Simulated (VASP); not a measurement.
# ScPd (Pm-3m) in VASP: further runs

The runs below take ScPd through single point, with PBEsol.

All numbers are computed with VASP 6.6.1; they aren't measurements. Logs are shortened: lines on timing, memory, paths and dates and some standing lists are left out, and cuts for length are marked.

## (1) The cell of the first run

The structure is cubic, space group Pm-3m (No. 221). Conventional cell: a = 3.274 Å, b = 3.274 Å, c = 3.274 Å, α = 90.00°, β = 90.00°, γ = 90.00°. Sc (site symmetry m-3m) has 8 Pd at 2.84 Å and 6 Sc at 3.27 Å within 3.7 Å. Within 3.7 Å of Pd (site symmetry m-3m) lie 8 Sc at 2.84 Å and 6 Pd at 3.27 Å.

## (2) Single point, PBEsol (17.54 Å³/atom)

File INCAR:

```
SYSTEM = ScPd
PREC = Accurate
ENCUT = 500
EDIFF = 1E-6
ISMEAR = 0
SIGMA = 0.05
LREAL = .FALSE.
LASPH = .TRUE.
NELM = 120
ALGO = Normal
ISIF = 2
LWAVE = .FALSE.
LCHARG = .FALSE.
GGA = PS
NBANDS = 18
GGA_COMPAT = .FALSE.
```

File KPOINTS:

```
regular mesh
0
G
  10 10 10
  0 0 0
```

File POSCAR:

```
ScPd
1.0
    3.2737228193      0.0000000000      0.0000000000
    0.0000000000      3.2737228193      0.0000000000
    0.0000000000      0.0000000000      3.2737228193
Sc Pd
1 1
Direct
    0.0000000000      0.0000000000      0.0000000000
    0.5000000000      0.5000000000      0.5000000000
```

Potentials or basis: VASP PAW PBE potentials, release 64 (Sc_sv, Pd).

Started as:

```bash
$ cat potpaw_PBE.64/Sc_sv/POTCAR potpaw_PBE.64/Pd/POTCAR > POTCAR
$ mpirun -np 1 vasp_std > vasp.out
```

OUTCAR:

```text
SYSTEM = ScPd
   PREC = Accurate
   ENCUT = 500
   EDIFF = 1E-6
   ISMEAR = 0
   LREAL = .FALSE.
   LASPH = .TRUE.
   NELM = 120
   ISIF = 2
   GGA = PS

 ion  position               nearest neighbor table
   1  0.000  0.000  0.000-   2 2.84   2 2.84   2 2.84   2 2.84   2 2.84   2 2.84   2 2.84   2 2.84

   2  0.500  0.500  0.500-   1 2.84   1 2.84   1 2.84   1 2.84   1 2.84   1 2.84   1 2.84   1 2.84

  LATTYP: Found a simple cubic cell.
 ALAT       =     3.2737228193

  Lattice vectors:

 A1 = (   3.2737228193,   0.0000000000,   0.0000000000)
 A2 = (   0.0000000000,   3.2737228193,   0.0000000000)
 A3 = (   0.0000000000,   0.0000000000,   3.2737228193)

Analysis of symmetry for initial positions (statically):
=====================================================================
 Subroutine PRICEL returns:
 Original cell was already a primitive cell.

 Routine SETGRP: Setting up the symmetry group for a
 simple cubic supercell.

 Subroutine GETGRP returns: Found 48 space group operations
 (whereof 48 operations were pure point group operations)
 out of a pool of 48 trial point group operations.

The static configuration has the point symmetry O_h .

Analysis of symmetry for dynamics (positions and initial velocities):
=====================================================================
 Subroutine PRICEL returns:
 Original cell was already a primitive cell.

 Routine SETGRP: Setting up the symmetry group for a
 simple cubic supercell.

 Subroutine GETGRP returns: Found 48 space group operations
 (whereof 48 operations were pure point group operations)
 out of a pool of 48 trial point group operations.

The dynamic configuration has the point symmetry O_h .

 Subroutine INISYM returns: Found 48 space group operations
 (whereof 48 operations are pure point group operations),
 and found     1 'primitive' translations

----------------------------------------------------------------------------------------

                                     Primitive cell

  volume of cell :      35.0853

  direct lattice vectors                    reciprocal lattice vectors
     3.273722819  0.000000000  0.000000000     0.305462635  0.000000000  0.000000000
     0.000000000  3.273722819  0.000000000     0.000000000  0.305462635  0.000000000
     0.000000000  0.000000000  3.273722819     0.000000000  0.000000000  0.305462635

  length of vectors
     3.273722819  3.273722819  3.273722819     0.305462635  0.305462635  0.305462635

  position of ions in fractional coordinates (direct lattice)
     0.000000000  0.000000000  0.000000000
     0.500000000  0.500000000  0.500000000

  ion indices of the primitive-cell ions
   primitive index   ion index
                 1           1
                 2           2

----------------------------------------------------------------------------------------

 KPOINTS: regular mesh

Automatic generation of k-mesh.
 Grid dimensions read from file:
 generate k-points for:   10   10   10

 Generating k-lattice:

  Cartesian coordinates                     Fractional coordinates (reciprocal lattice)
     0.030546264  0.000000000  0.000000000     0.100000000  0.000000000  0.000000000
     0.000000000  0.030546264  0.000000000     0.000000000  0.100000000  0.000000000
     0.000000000  0.000000000  0.030546264     0.000000000  0.000000000  0.100000000

  Length of vectors
     0.030546264  0.030546264  0.030546264

  Shift w.r.t. Gamma in fractional coordinates (k-lattice)
     0.000000000  0.000000000  0.000000000

 Subroutine IBZKPT returns following result:
 ===========================================

 Found     56 irreducible k-points:

 Following reciprocal coordinates:
            Coordinates               Weight
  0.000000  0.000000  0.000000      1.000000
  0.100000  0.000000  0.000000      6.000000
  0.200000  0.000000  0.000000      6.000000
  0.300000  0.000000  0.000000      6.000000
  0.400000  0.000000  0.000000      6.000000
  0.500000  0.000000  0.000000      3.000000
[... 16 lines left out ...]
  0.200000  0.100000  0.100000     24.000000
  0.300000  0.100000  0.100000     24.000000
 [... further k-points ...]
   k-points           NKPTS =     56   k-points in BZ     NKDIM =     56   number of bands    NBANDS=     18
   number of dos      NEDOS =    301   number of ions     NIONS =      2
   total plane-waves  NPLWV =  13824
   dimension x,y,z NGX =    24 NGY =   24 NGZ =   24
   dimension x,y,z NGXF=    48 NGYF=   48 NGZF=   48
   ions per type =               1   1
   NGX,Y,Z   is equivalent  to a cutoff of  12.19, 12.19, 12.19 a.u.
   NGXF,Y,Z  is equivalent  to a cutoff of  24.38, 24.38, 24.38 a.u.
 SYSTEM =  ScPd
   PREC   = accura    normal or accurate (medium, high low for compatibility)
   ISTART =      0    job   : 0-new  1-cont  2-samecut
   ICHARG =      2    charge: 1-file 2-atom 10-const
   ISPIN  =      1    spin polarized calculation?
   LNONCOLLINEAR =      F non collinear calculations
   LSORBIT =      F    spin-orbit coupling
   LASPH  =      T    aspherical Exc in radial PAW
   ENCUT  =  500.0 eV  36.75 Ry    6.06 a.u.   5.97  5.97  5.97*2*pi/ulx,y,z
   NELM   =    120;   NELMIN=  2; NELMDL= -5     # of ELM steps
   EDIFF  = 0.1E-05   stopping-criterion for ELM
   LREAL  =      F    real-space projection
   EDIFFG = 0.1E-04   stopping-criterion for IOM
   NSW    =      0    number of steps for IOM
   IBRION =     -1    ionic relax: 0-MD 1-quasi-New 2-CG
   NFREE  =      0    steps in history (QN), initial steepest desc. (CG)
   ISIF   =      2    stress and relaxation
   ISYM   =      2    0-nonsym 1-usesym 2-fastsym
   POTIM  = 0.5000    time-step for ionic-motion
   TEBEG  =    0.0;   TEEND  =   0.0 temperature during run
   PSTRESS=    0.0 pullay stress
   NELECT =      21.0000    total number of electrons
   NUPDOWN=      -1.0000    fix difference up-down
   EMIN   =  10.00;   EMAX   =-10.00  energy-range for DOS
   EFERMI =   0.00;   METHOD = LEGACY
   ISMEAR =     0;   SIGMA  =   0.05  broadening in eV -4-tet -1-fermi 0-gaus
   EFERMI_NEDOS =   21; number of points for ismear=-14 and -15
   IALGO  =     38    algorithm
   IMIX   =      4    mixing-type and parameters
     AMIX     =   0.40;   BMIX     =  1.00
     AMIX_MAG =   1.60;   BMIX_MAG =  1.00
  volume/ion in A,a.u.               =      17.54       118.38
  Fermi-wavevector in a.u.,A,eV,Ry     =   1.379662  2.607183 25.898242  1.903467
  Thomas-Fermi vector in A             =   2.504611
   LORBIT       =      0    0 simple, 1 ext, 2 COOP (PROOUT), +10 PAW based schemes
   GGA     = PS    functional components
   LHFCALC =     F    Hartree Fock is set to
   AEXX    =    0.0000 exact exchange contribution
   IVDW    =     0    specifies the selected vdW correction
   LEPSILON=     F    determine dielectric tensor
   LRPA    =     F    only Hartree local field effects (RPA)
 non-spin polarized calculation
 Gauss-broadening in eV      SIGMA  =   0.05
  energy-cutoff  :      500.00
  volume of cell :       35.09
 maximum number of plane-waves:       912
 NGX is ok and might be reduce to    24
   NGX = 11   NGY = 11   NGZ = 11

 number of electron      21.0000003 magnetization

 Free energy of the ion-electron system (eV)
  ---------------------------------------------------
  ext. energy  EPLUGINS =         0.00000000
  ---------------------------------------------------
  free energy    TOTEN  =       -14.33001703 eV

  energy without entropy =      -14.32788128  energy(sigma->0) =      -14.32894915

 E-fermi :   7.4197     XC(G=0): -11.9095

 val. band max:        7.4152163298   @ k =   0.4000   0.4000   0.3000
 cond. band min:       7.4341085592   @ k =   0.4000   0.2000   0.2000
 fundamental gap:      0.0188922294
 Fermi energy:         7.4196851966

 k-point     1 :       0.0000    0.0000    0.0000
  band No.  band energies     occupation
      1     -42.2249      2.00000
      2     -20.8397      2.00000
      3     -20.8397      2.00000
      4     -20.8397      2.00000
      5       0.5485      2.00000
      6       2.6405      2.00000
[... 10 lines left out ...]
     17      15.0249      0.00000
     18      15.0249      0.00000

 k-point     2 :       0.1000    0.0000    0.0000
  band No.  band energies     occupation
      1     -42.2228      2.00000
      2     -20.8621      2.00000
      3     -20.8384      2.00000
      4     -20.8384      2.00000
      5       0.7227      2.00000
      6       2.6986      2.00000
[... 10 lines left out ...]
     17      15.5218      0.00000
     18      15.5218      0.00000

 k-point     3 :       0.2000    0.0000    0.0000
  band No.  band energies     occupation
      1     -42.2174      2.00000
      2     -20.9203      2.00000
      3     -20.8349      2.00000
      4     -20.8349      2.00000
      5       1.2202      2.00000
      6       2.8601      2.00000
[... 10 lines left out ...]
     17      16.7317      0.00000
     18      16.7317      0.00000

 k-point     4 :       0.3000    0.0000    0.0000
  band No.  band energies     occupation
      1     -42.2107      2.00000
      2     -20.9915      2.00000
      3     -20.8306      2.00000
      4     -20.8306      2.00000
      5       1.9439      2.00000
      6       3.0831      2.00000
[... 375 lines left out ...]
      4     -20.8569      2.00000
      5       1.0572      2.00000
      6       2.8667      2.00000
[... 10 lines left out ...]
     17      15.0763      0.00000
     18      15.3817      0.00000

 k-point    23 :       0.2000    0.1000    0.1000
  band No.  band energies     occupation
      1     -42.2135      2.00000
      2     -20.9163      2.00000
      3     -20.8556      2.00000
      4     -20.8534      2.00000
      5       1.5235      2.00000
      6       3.0070      2.00000
[... 10 lines left out ...]
     17      16.1387      0.00000
     18      16.1875      0.00000

 k-point    24 :       0.3000    0.1000    0.1000
  band No.  band energies     occupation
      1     -42.2070      2.00000
      2     -20.9859      2.00000
      3     -20.8497      2.00000
      4     -20.8491      2.00000
      5       2.1807      2.00000
      6       3.1995      2.00000
[... 10 lines left out ...]
     17      17.2524      0.00000
     18      17.5506      0.00000

 [... further k-points ...]

------------------------ aborting loop because EDIFF is reached ----------------------------------------

  FORCE on cell =-STRESS in cart. coord.  units (eV):
  Direction    XX          YY          ZZ          XY          YZ          ZX
  --------------------------------------------------------------------------------------
  -------------------------------------------------------------------------------------
  Total       -0.0935904     -0.0935904     -0.0935904      0.0000000      0.0000000      0.0000000
  in kB       -4.2738212     -4.2738212     -4.2738212      0.0000000      0.0000000      0.0000000
  external PRESSURE =      -4.2738212 kB  Pullay stress =       0.0000000 kB

 VOLUME and BASIS-vectors are now :
 -----------------------------------------------------------------------------
  energy-cutoff  :      500.00
  volume of cell :       35.09
      direct lattice vectors                 reciprocal lattice vectors
     3.273722819  0.000000000  0.000000000     0.305462635  0.000000000  0.000000000
     0.000000000  3.273722819  0.000000000     0.000000000  0.305462635  0.000000000
     0.000000000  0.000000000  3.273722819     0.000000000  0.000000000  0.305462635

 POSITION                                       TOTAL-FORCE (eV/Angst)
 -----------------------------------------------------------------------------------
      0.00000      0.00000      0.00000         0.000000      0.000000      0.000000
      1.63686      1.63686      1.63686         0.000000      0.000000      0.000000
 -----------------------------------------------------------------------------------
    total drift:                                0.000000      0.000000     -0.000000

  FREE ENERGIE OF THE ION-ELECTRON SYSTEM (eV)
  ---------------------------------------------------
  free  energy   TOTEN  =       -14.3300170327 eV

  energy  without entropy=      -14.3278812772  energy(sigma->0) =      -14.32894915
```

It took 17 s on 1 thread of Intel Xeon 8481C, shared host; peak memory 0.16 GiB.

What came out:

```yaml
Free_energy: -14.3300 eV
Pressure: -0.4 GPa
Band_gap_on_the_k_mesh: zero (an odd number of electrons rules out a gap without spin polarisation)
```

Levels at points of the mesh, in eV from the Fermi level:
```csv
k point,band 6,band 7,band 8,band 9,band 10,band 11,band 12,band 13,band 14,band 15
"(0.00, 0.00, 0.00)",-4.78,-4.78,-2.91,-2.91,-2.91,1.15,1.15,3.28,3.28,3.28
"(0.50, 0.00, 0.00)",-4.04,-3.20,-3.20,-3.09,-2.62,-0.74,-0.02,1.31,1.31,2.77
"(0.50, 0.50, 0.00)",-4.72,-3.70,-3.70,-2.02,-0.59,0.59,0.59,1.63,3.12,3.12
"(0.50, 0.50, 0.50)",-4.05,-4.05,-1.98,-1.98,-1.19,-1.19,-1.19,3.68,3.68,5.69
```

Caveat: the PAW data sets were made with another functional, which shifts forces and pressure a little.

## (3) Single point, PBEsol

This run uses another cell than the first one, of 17.87 Å³/atom.

File INCAR:

```
  ALGO = Normal
  EDIFF = 1E-6
  ENCUT = 500
  GGA = PS
  GGA_COMPAT = F
  ISIF = 2
  ISMEAR = 0
  LASPH = T
  LCHARG = F
  LREAL = F
  LWAVE = F
  NBANDS = 18
  NELM = 120
  PREC = Accurate
  SIGMA = 0.05
```

File KPOINTS:

```
k-points
0
Gamma
  10 10 10
```

File POSCAR:

```
ScPd
1.0
    3.2939050031      0.0000000000      0.0000000000
    0.0000000000      3.2939050031      0.0000000000
    0.0000000000      0.0000000000      3.2939050031
Sc Pd
1 1
Direct
    0.0000000000      0.0000000000      0.0000000000
    0.5000000000      0.5000000000      0.5000000000
```

Potentials or basis: VASP PAW PBE potentials, release 64 (Sc_sv, Pd).

Started as:

```bash
$ cat potpaw_PBE.64/Sc_sv/POTCAR potpaw_PBE.64/Pd/POTCAR > POTCAR
$ mpirun -np 1 vasp_std > vasp.out
```

OUTCAR:

```text
EDIFF = 1E-6
   ENCUT = 500
   GGA = PS
   ISIF = 2
   ISMEAR = 0
   LASPH = T
   LREAL = F
   NELM = 120
   PREC = Accurate

 ion  position               nearest neighbor table
   1  0.000  0.000  0.000-   2 2.85   2 2.85   2 2.85   2 2.85   2 2.85   2 2.85   2 2.85   2 2.85

   2  0.500  0.500  0.500-   1 2.85   1 2.85   1 2.85   1 2.85   1 2.85   1 2.85   1 2.85   1 2.85

  LATTYP: Found a simple cubic cell.
 ALAT       =     3.2939050031

  Lattice vectors:

[... 688 lines left out ...]

 [... further k-points ...]

------------------------ aborting loop because EDIFF is reached ----------------------------------------

  FORCE on cell =-STRESS in cart. coord.  units (eV):
  Direction    XX          YY          ZZ          XY          YZ          ZX
  --------------------------------------------------------------------------------------
  -------------------------------------------------------------------------------------
  Total       -0.5757186     -0.5757186     -0.5757186      0.0000000     -0.0000000     -0.0000000
  in kB      -25.8099784    -25.8099784    -25.8099784      0.0000000     -0.0000000     -0.0000000
  external PRESSURE =     -25.8099784 kB  Pullay stress =       0.0000000 kB

 VOLUME and BASIS-vectors are now :
 -----------------------------------------------------------------------------
  energy-cutoff  :      500.00
  volume of cell :       35.74
      direct lattice vectors                 reciprocal lattice vectors
     3.293905003  0.000000000  0.000000000     0.303591026  0.000000000  0.000000000
     0.000000000  3.293905003  0.000000000     0.000000000  0.303591026  0.000000000
     0.000000000  0.000000000  3.293905003     0.000000000  0.000000000  0.303591026

 POSITION                                       TOTAL-FORCE (eV/Angst)
 -----------------------------------------------------------------------------------
      0.00000      0.00000      0.00000         0.000000      0.000000      0.000000
      1.64695      1.64695      1.64695         0.000000      0.000000      0.000000
 -----------------------------------------------------------------------------------
    total drift:                                0.000000      0.000000     -0.000000

  FREE ENERGIE OF THE ION-ELECTRON SYSTEM (eV)
  ---------------------------------------------------
  free  energy   TOTEN  =       -14.3240994706 eV

  energy  without entropy=      -14.3219108638  energy(sigma->0) =      -14.32300517
```

Wall time 22 s (1 thread of Intel Xeon 8481C, shared host); peak memory 0.16 GiB.

Results:

```
Free energy            : -14.3241 eV
Pressure               : -2.6 GPa
Band gap on the k mesh : zero (an odd number of electrons rules out a gap without spin polarisation)
```

Caveat: the PAW data sets were made with another functional, which shifts forces and pressure a little.

The gap in the log of VASP goes by the Fermi energy; the results here count the filled bands.